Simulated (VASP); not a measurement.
# SrMoO4: structure and properties in VASP, part 5 of 8

How well does PBEsol reproduce what experiment finds for SrMoO4? The cell is relaxed first, and properties follow on it. The start is a cell from a database of measured crystal structures.

VASP 6.6.1; PBEsol; plane waves and PAW (Sr_sv, Mo_sv, O).

So far, gap on the k-mesh (eV): 3.70 in steps 2, 3 and 6.

## Step 7: Volume scan with PBEsol, volume scale 0.94

An equation of state needs energies on both sides of the minimum, all on one mesh and cutoff.

File INCAR:

```
SYSTEM = SrMoO4
PREC = Accurate
ENCUT = 520
EDIFF = 1E-06
NELM = 100
ISMEAR = 0
SIGMA = 0.05
LREAL = .FALSE.
ALGO = Normal
GGA = PS
NBANDS = 60
LASPH = .TRUE.
LORBIT = 11
LWAVE = .FALSE.
LCHARG = .FALSE.
KPAR = 8
ISIF = 2
```

File POSCAR:

```
SrMoO4
1.0
   -5.2804350765      0.0000000003      0.0000000000
    0.0000000003      5.2804350765      0.0000000000
    2.6402175381     -2.6402175384     -5.8342918726
Sr Mo O
2 2 8
Direct
    0.7500000000      0.2500000000      0.5000000000
    0.0000000000      0.0000000000      0.0000000000
    0.2500000000      0.7500000000      0.5000000000
    0.5000000000      0.5000000000      0.0000000000
    0.0951284501      0.6930333090      0.6645803170
    0.4430333090      0.8194518669      0.1645803170
    0.5694518669      0.9715470080      0.6645803170
    0.7215470080      0.3451284501      0.1645803170
    0.6548715499      0.5569666910      0.8354196830
    0.3069666910      0.4305481331      0.3354196830
    0.1805481331      0.2784529920      0.8354196830
    0.0284529920      0.9048715499      0.3354196830
```

File KPOINTS:

```
Automatic mesh
0
Gamma
6 6 6
0 0 0
```

PAW data sets: Sr_sv, Mo_sv and O (PBE family, release 64).

Command:

```
mpirun -np 8 vasp_std
```

Log:

```text
[... set-up lines as in an earlier step ...]
 entering main loop
       N       E                     dE             d eps       ncg     rms          rms(c)
DAV:   1     0.842920314942E+03    0.84292E+03   -0.55827E+04  4336   0.159E+03
DAV:   2    -0.675758105314E+02   -0.91050E+03   -0.88219E+03  5312   0.415E+02
DAV:   3    -0.119343288846E+03   -0.51767E+02   -0.51459E+02  5664   0.100E+02
DAV:   4    -0.120942498742E+03   -0.15992E+01   -0.15971E+01  6656   0.151E+01
DAV:   5    -0.120972514541E+03   -0.30016E-01   -0.30005E-01  5488   0.202E+00    0.104E+02
DAV:   6    -0.101417405064E+03    0.19555E+02   -0.11659E+02  4968   0.554E+01    0.253E+01
DAV:   7    -0.100528227125E+03    0.88918E+00   -0.30391E+01  4844   0.285E+01    0.305E+01
DAV:   8    -0.997050825225E+02    0.82314E+00   -0.27421E+00  4984   0.110E+01    0.276E+00
DAV:   9    -0.996836204034E+02    0.21462E-01   -0.18925E-01  5144   0.227E+00    0.734E-01
DAV:  10    -0.996866847296E+02   -0.30643E-02   -0.36604E-02  6568   0.794E-01    0.312E-01
DAV:  11    -0.996867668880E+02   -0.82158E-04   -0.35296E-03  5096   0.291E-01    0.142E-01
DAV:  12    -0.996870073624E+02   -0.24047E-03   -0.46277E-04  5908   0.904E-02    0.364E-02
DAV:  13    -0.996870217398E+02   -0.14377E-04   -0.50302E-05  5456   0.435E-02    0.217E-02
DAV:  14    -0.996870260983E+02   -0.43586E-05   -0.12047E-05  5092   0.165E-02    0.117E-02
DAV:  15    -0.996870263085E+02   -0.21015E-06   -0.20844E-06  3704   0.769E-03
   1 F= -.99687026E+02 E0= -.99687026E+02  d E =-.265445E-32
```

Elapsed: 62 s, on 8 MPI ranks of Intel Xeon Platinum 8259CL at 2.50GHz (Skylake/Cascade Lake), shared host; peak memory 4 GiB.

OUTCAR, selected parts (step 7):

```text
   ENCUT  =  520.0 eV  38.22 Ry    6.18 a.u.   9.82  9.82 12.88*2*pi/ulx,y,z

   NELECT =      96.0000    total number of electrons

 E-fermi :   2.4410

 k-point     1 :       0.0000    0.0000    0.0000
  band No.  band energies     occupation
    ...
     44       1.0714      2.00000
     45       1.2951      2.00000
     46       1.6783      2.00000
     47       2.0324      2.00000
     48       2.0324      2.00000
     49       6.0265      0.00000
     50       6.3505      0.00000
     51       6.7219      0.00000
     52       6.7448      0.00000
     53       8.1166      0.00000
    ...

  Total       11.5539673     11.5539673     10.8228817      0.0000000      0.0000000      0.0000000
  in kB      113.7926337    113.7926337    106.5923229      0.0000001      0.0000000      0.0000000
  external PRESSURE =     111.3925301 kB  Pullay stress =       0.0000000 kB

 POSITION                                       TOTAL-FORCE (eV/Angst)
 -----------------------------------------------------------------------------------
     -2.64022      0.00000     -2.91715         0.000000     -0.000000      0.000000
      0.00000      0.00000      0.00000         0.000000     -0.000000      0.000000
      0.00000      2.64022     -2.91715         0.000000     -0.000000      0.000000
     -2.64022      2.64022      0.00000         0.000000     -0.000000      0.000000
      1.25232      1.90488     -3.87736         1.045320     -0.653735     -0.842412
     -1.90488      3.89253     -0.96021         0.653735      1.045320     -0.842412
     -1.25232      3.37555     -3.87736        -1.045320      0.653735     -0.842412
     -3.37555      1.38790     -0.96021        -0.653735     -1.045320     -0.842412
     -1.25232      0.73534     -4.87408        -1.045320      0.653735      0.842412
     -0.73534      1.38790     -1.95694        -0.653735     -1.045320      0.842412
      1.25232     -0.73534     -4.87408         1.045320     -0.653735      0.842412
      0.73534      3.89253     -1.95694         0.653735      1.045320      0.842412
 -----------------------------------------------------------------------------------
    total drift:                               -0.000000     -0.000000     -0.000000

  FREE ENERGIE OF THE ION-ELECTRON SYSTEM (eV)
  ---------------------------------------------------
  free  energy   TOTEN  =       -99.6870263085 eV

  energy  without entropy=      -99.6870263085  energy(sigma->0) =      -99.68702631

[... 4 parts as in an earlier step ...]

[... 12 further parts left out ...]
```

The scan keeps the cell's shape and the fractional positions fixed.

Numbers from this step:

| Property | Result |
| --- | --- |
| bands | 60 |
| irreducible k-points | 36 |
| free energy (TOTEN) | -99.6870 eV |
| Fermi energy | 2.441 eV |
| pressure | 11.14 GPa |
| gap on the k-mesh | 3.994 eV |
| least direct gap on the k-mesh | 3.994 eV |

Force by atom:

| atom | x (eV/Å) | y (eV/Å) | z (eV/Å) | size |
| --- | --- | --- | --- | --- |
| Sr1 | 0.00 | 0.00 | 0.00 | 0.00 |
| Sr2 | 0.00 | 0.00 | 0.00 | 0.00 |
| Mo3 | 0.00 | 0.00 | 0.00 | 0.00 |
| Mo4 | 0.00 | 0.00 | 0.00 | 0.00 |
| O5 | 1.05 | -0.65 | -0.84 | 1.49 |
| O6 | 0.65 | 1.05 | -0.84 | 1.49 |
| O7 | -1.05 | 0.65 | -0.84 | 1.49 |
| O8 | -0.65 | -1.05 | -0.84 | 1.49 |
| O9 | -1.05 | 0.65 | 0.84 | 1.49 |
| O10 | -0.65 | -1.05 | 0.84 | 1.49 |
| O11 | 1.05 | -0.65 | 0.84 | 1.49 |
| O12 | 0.65 | 1.05 | 0.84 | 1.49 |

The pressure here is 11.14 GPa.

## Step 8: Volume scan with PBEsol, volume scale 0.96

INCAR is that of step 7.

POSCAR, as its differences from that of step 7:

```diff
@@ -2,5 +2,5 @@
 1.0
-   -5.2804350765      0.0000000003      0.0000000000
-    0.0000000003      5.2804350765      0.0000000000
-    2.6402175381     -2.6402175384     -5.8342918726
+   -5.3176224642      0.0000000003      0.0000000000
+    0.0000000003      5.3176224642      0.0000000000
+    2.6588112319     -2.6588112323     -5.8753797888
 Sr Mo O
```

KPOINTS is that of step 7.

Command:

```
mpirun -np 8 vasp_std
```

Log:

```text
[... set-up lines as in an earlier step ...]
 entering main loop
       N       E                     dE             d eps       ncg     rms          rms(c)
DAV:   1     0.833333058905E+03    0.83333E+03   -0.55765E+04  4336   0.159E+03
DAV:   2    -0.673920192908E+02   -0.90073E+03   -0.87325E+03  5256   0.412E+02
DAV:   3    -0.119574293911E+03   -0.52182E+02   -0.51861E+02  5708   0.100E+02
DAV:   4    -0.121289040505E+03   -0.17147E+01   -0.17126E+01  6520   0.152E+01
DAV:   5    -0.121325095617E+03   -0.36055E-01   -0.36046E-01  5692   0.219E+00    0.999E+01
DAV:   6    -0.101872057032E+03    0.19453E+02   -0.11864E+02  4980   0.549E+01    0.249E+01
DAV:   7    -0.100800137088E+03    0.10719E+01   -0.32278E+01  4852   0.292E+01    0.295E+01
DAV:   8    -0.999055019534E+02    0.89464E+00   -0.29313E+00  4956   0.113E+01    0.244E+00
DAV:   9    -0.998837344368E+02    0.21768E-01   -0.19276E-01  5124   0.225E+00    0.739E-01
DAV:  10    -0.998865077337E+02   -0.27733E-02   -0.39311E-02  6532   0.858E-01    0.323E-01
DAV:  11    -0.998866058648E+02   -0.98131E-04   -0.40604E-03  5076   0.312E-01    0.158E-01
DAV:  12    -0.998868446173E+02   -0.23875E-03   -0.50136E-04  5932   0.946E-02    0.333E-02
DAV:  13    -0.998868687391E+02   -0.24122E-04   -0.62898E-05  5520   0.480E-02    0.231E-02
DAV:  14    -0.998868723180E+02   -0.35790E-05   -0.12212E-05  4968   0.168E-02    0.122E-02
DAV:  15    -0.998868727529E+02   -0.43485E-06   -0.26542E-06  3944   0.843E-03
   1 F= -.99886873E+02 E0= -.99886873E+02  d E =-.215081E-22
```

Elapsed: 67 s, on 8 MPI ranks; peak memory 4 GiB.

From OUTCAR (step 8):

```text
   ENCUT  =  520.0 eV  38.22 Ry    6.18 a.u.   9.89  9.89 12.97*2*pi/ulx,y,z

   NELECT =      96.0000    total number of electrons

 E-fermi :   2.2050

 k-point     1 :       0.0000    0.0000    0.0000
  band No.  band energies     occupation
    ...
     44       0.9344      2.00000
     45       1.1415      2.00000
     46       1.5360      2.00000
     47       1.8734      2.00000
     48       1.8734      2.00000
     49       5.7650      0.00000
     50       6.0886      0.00000
     51       6.4411      0.00000
     52       6.4670      0.00000
     53       7.8237      0.00000
    ...

  Total        7.4281980      7.4281980      6.9594670      0.0000000      0.0000000      0.0000000
  in kB       71.6346447     71.6346447     67.1143856      0.0000001      0.0000000      0.0000000
  external PRESSURE =      70.1278916 kB  Pullay stress =       0.0000000 kB

 POSITION                                       TOTAL-FORCE (eV/Angst)
 -----------------------------------------------------------------------------------
     -2.65881      0.00000     -2.93769         0.000000      0.000000     -0.000000
      0.00000      0.00000      0.00000         0.000000      0.000000     -0.000000
      0.00000      2.65881     -2.93769         0.000000      0.000000     -0.000000
     -2.65881      2.65881      0.00000         0.000000      0.000000     -0.000000
      1.26114      1.91830     -3.90466         0.668835     -0.421083     -0.539866
     -1.91830      3.91995     -0.96697         0.421083      0.668835     -0.539866
     -1.26114      3.39933     -3.90466        -0.668835      0.421083     -0.539866
     -3.39933      1.39767     -0.96697        -0.421083     -0.668835     -0.539866
     -1.26114      0.74052     -4.90841        -0.668835      0.421083      0.539866
     -0.74052      1.39767     -1.97072        -0.421083     -0.668835      0.539866
      1.26114     -0.74052     -4.90841         0.668835     -0.421083      0.539866
      0.74052      3.91995     -1.97072         0.421083      0.668835      0.539866
 -----------------------------------------------------------------------------------
    total drift:                               -0.000000     -0.000000     -0.000000

  FREE ENERGIE OF THE ION-ELECTRON SYSTEM (eV)
  ---------------------------------------------------
  free  energy   TOTEN  =       -99.8868727529 eV

  energy  without entropy=      -99.8868727529  energy(sigma->0) =      -99.88687275

[... 4 parts as in an earlier step ...]

[... 12 further parts left out ...]
```

Numbers from this step:

```
free energy (TOTEN)            : -99.8869 eV
Fermi energy                   : 2.205 eV
pressure                       : 7.013 GPa
gap on the k-mesh              : 3.892 eV
least direct gap on the k-mesh : 3.892 eV
```

Force by atom:

| atom | x (eV/Å) | y (eV/Å) | z (eV/Å) | size |
| --- | --- | --- | --- | --- |
| Sr1 | 0.000 | 0.000 | 0.000 | 0.000 |
| Sr2 | 0.000 | 0.000 | 0.000 | 0.000 |
| Mo3 | 0.000 | 0.000 | 0.000 | 0.000 |
| Mo4 | 0.000 | 0.000 | 0.000 | 0.000 |
| O5 | 0.669 | -0.421 | -0.540 | 0.957 |
| O6 | 0.421 | 0.669 | -0.540 | 0.957 |
| O7 | -0.669 | 0.421 | -0.540 | 0.957 |
| O8 | -0.421 | -0.669 | -0.540 | 0.957 |
| O9 | -0.669 | 0.421 | 0.540 | 0.957 |
| O10 | -0.421 | -0.669 | 0.540 | 0.957 |
| O11 | 0.669 | -0.421 | 0.540 | 0.957 |
| O12 | 0.421 | 0.669 | 0.540 | 0.957 |

The pressure falls from 11.14 to 7.01 GPa.

The run ends at a pressure of 7.01 GPa, with forces up to 0.96 eV/Å.

## Step 9: Volume scan with PBEsol, volume scale 0.98

INCAR is that of step 8.

POSCAR, as its differences from that of step 8:

```diff
@@ -2,5 +2,5 @@
 1.0
-   -5.3176224642      0.0000000003      0.0000000000
-    0.0000000003      5.3176224642      0.0000000000
-    2.6588112319     -2.6588112323     -5.8753797888
+   -5.3542968815      0.0000000003      0.0000000000
+    0.0000000003      5.3542968815      0.0000000000
+    2.6771484406     -2.6771484410     -5.9159009299
 Sr Mo O
```

KPOINTS is that of step 8.

Command:

```
mpirun -np 8 vasp_std
```

Log:

```text
[... set-up lines as in an earlier step ...]
 entering main loop
       N       E                     dE             d eps       ncg     rms          rms(c)
DAV:   1     0.838625622706E+03    0.83863E+03   -0.55597E+04  4320   0.158E+03
DAV:   2    -0.674328252473E+02   -0.90606E+03   -0.87731E+03  5292   0.411E+02
DAV:   3    -0.120251499950E+03   -0.52819E+02   -0.52503E+02  5968   0.999E+01
DAV:   4    -0.121571374421E+03   -0.13199E+01   -0.13177E+01  6320   0.137E+01
DAV:   5    -0.121601124500E+03   -0.29750E-01   -0.29743E-01  5808   0.189E+00    0.959E+01
DAV:   6    -0.102267272384E+03    0.19334E+02   -0.12067E+02  4944   0.547E+01    0.245E+01
DAV:   7    -0.100994978673E+03    0.12723E+01   -0.34323E+01  4828   0.300E+01    0.285E+01
DAV:   8    -0.100021171494E+03    0.97381E+00   -0.31124E+00  4956   0.115E+01    0.218E+00
DAV:   9    -0.999993484886E+02    0.21823E-01   -0.19102E-01  5144   0.221E+00    0.797E-01
```

Elapsed: 69 s, on 8 MPI ranks; peak memory 4.1 GiB.

OUTCAR, selected parts (step 9):

```text
  Total        3.5659122      3.5659122      3.3473505     -0.0000000      0.0000000      0.0000000
  in kB       33.6864647     33.6864647     31.6217564     -0.0000001      0.0000000      0.0000000
  external PRESSURE =      32.9982286 kB  Pullay stress =       0.0000000 kB

 POSITION                                       TOTAL-FORCE (eV/Angst)
 -----------------------------------------------------------------------------------
     -2.67715      0.00000     -2.95795         0.000000      0.000000      0.000000
      0.00000      0.00000      0.00000         0.000000      0.000000      0.000000
      0.00000      2.67715     -2.95795         0.000000      0.000000      0.000000
     -2.67715      2.67715      0.00000         0.000000      0.000000      0.000000
      1.26983      1.93153     -3.93159         0.318655     -0.204930     -0.258503
     -1.93153      3.94698     -0.97364         0.204930      0.318655     -0.258503
     -1.26983      3.42277     -3.93159        -0.318655      0.204930     -0.258503
     -3.42277      1.40731     -0.97364        -0.204930     -0.318655     -0.258503
     -1.26983      0.74562     -4.94226        -0.318655      0.204930      0.258503
     -0.74562      1.40731     -1.98431        -0.204930     -0.318655      0.258503
      1.26983     -0.74562     -4.94226         0.318655     -0.204930      0.258503
      0.74562      3.94698     -1.98431         0.204930      0.318655      0.258503
 -----------------------------------------------------------------------------------
    total drift:                               -0.000000     -0.000000     -0.000000

  FREE ENERGIE OF THE ION-ELECTRON SYSTEM (eV)
  ---------------------------------------------------
  free  energy   TOTEN  =      -100.0020148614 eV

  energy  without entropy=     -100.0020148614  energy(sigma->0) =     -100.00201486

[... 1 part as in an earlier step ...]

[... 2 further parts left out ...]
[key lines of the parts left out:]
E-fermi :   2.0052
```

The pressure falls from 7.01 to 3.30 GPa.

The run ends at a pressure of 3.30 GPa, with forces up to 0.46 eV/Å.

## Step 10: Volume scan with PBEsol, volume scale 1

INCAR is that of step 9.

POSCAR, as its differences from that of step 9:

```diff
@@ -2,5 +2,5 @@
 1.0
-   -5.3542968815      0.0000000003      0.0000000000
-    0.0000000003      5.3542968815      0.0000000000
-    2.6771484406     -2.6771484410     -5.9159009299
+   -5.3904756606      0.0000000003      0.0000000000
+    0.0000000003      5.3904756606      0.0000000000
+    2.6952378301     -2.6952378305     -5.9558744460
 Sr Mo O
```

KPOINTS is that of step 9.

Command:

```
mpirun -np 8 vasp_std
```

Log:

```text
[... set-up lines as in an earlier step ...]
 entering main loop
       N       E                     dE             d eps       ncg     rms          rms(c)
DAV:   1     0.829504327450E+03    0.82950E+03   -0.55391E+04  4336   0.158E+03
DAV:   2    -0.680596870136E+02   -0.89756E+03   -0.87100E+03  5332   0.409E+02
DAV:   3    -0.120507958034E+03   -0.52448E+02   -0.52143E+02  6084   0.993E+01
DAV:   4    -0.121776340486E+03   -0.12684E+01   -0.12664E+01  6216   0.133E+01
[...]
DAV:  14    -0.100040726047E+03   -0.15747E-05   -0.13233E-05  5272   0.186E-02    0.122E-02
DAV:  15    -0.100040727111E+03   -0.10635E-05   -0.34247E-06  3984   0.918E-03    0.385E-03
DAV:  16    -0.100040727318E+03   -0.20730E-06   -0.40251E-07  2616   0.298E-03
   1 F= -.10004073E+03 E0= -.10004073E+03  d E =-.927692E-11
```

Run time: 74 s. Hardware: 8 MPI ranks; peak memory 4.2 GiB.

Parts of OUTCAR (step 10):

```text
  Total       -0.0564981     -0.0564981     -0.0356985     -0.0000000     -0.0000000     -0.0000000
  in kB       -0.5230517     -0.5230517     -0.3304916     -0.0000003     -0.0000000     -0.0000000
  external PRESSURE =      -0.4588650 kB  Pullay stress =       0.0000000 kB

 POSITION                                       TOTAL-FORCE (eV/Angst)
 -----------------------------------------------------------------------------------
     -2.69524      0.00000     -2.97794         0.000000      0.000000      0.000000
      0.00000      0.00000      0.00000         0.000000      0.000000      0.000000
      0.00000      2.69524     -2.97794         0.000000      0.000000      0.000000
     -2.69524      2.69524      0.00000         0.000000     -0.000000      0.000000
      1.27841      1.94458     -3.95816        -0.007232     -0.004102      0.003241
     -1.94458      3.97365     -0.98022         0.004102     -0.007232      0.003241
     -1.27841      3.44590     -3.95816         0.007232      0.004102      0.003241
     -3.44590      1.41682     -0.98022        -0.004102      0.007232      0.003241
     -1.27841      0.75066     -4.97565         0.007232      0.004102     -0.003241
     -0.75066      1.41682     -1.99772        -0.004102      0.007232     -0.003241
      1.27841     -0.75066     -4.97565        -0.007232     -0.004102     -0.003241
      0.75066      3.97365     -1.99772         0.004102     -0.007232     -0.003241
 -----------------------------------------------------------------------------------
    total drift:                               -0.000000     -0.000000     -0.000000

  FREE ENERGIE OF THE ION-ELECTRON SYSTEM (eV)
  ---------------------------------------------------
  free  energy   TOTEN  =      -100.0407273182 eV

  energy  without entropy=     -100.0407273182  energy(sigma->0) =     -100.04072732

[... 2 parts as in an earlier step ...]

[... 1 further part left out ...]
[key lines of the parts left out:]
E-fermi :   1.7840
```

The pressure falls from 3.30 to -0.05 GPa.

The run ends at a pressure of -0.05 GPa, with forces up to 0.0089 eV/Å.

[end of part 5 of 8]

[Lines on the potential files, build, host, timing and source positions are cut from VASP's logs without a mark.]

[Logs are printed without paths, hosts, clocks, repeated set-up lines and the standing remarks that a program may print on its own settings, such as how far it seeks lower states.]

[Hosts, paths, dates, database ids (printed as entryN), source tags and the programs' standing remarks are cut or masked in the printed files.]

[A measured line is paired with the nearest computed mode of its activity, which favours agreement.]

[In band tables of VASP the shares of atoms and orbitals are scaled to a sum of 1 inside the atoms' spheres.]
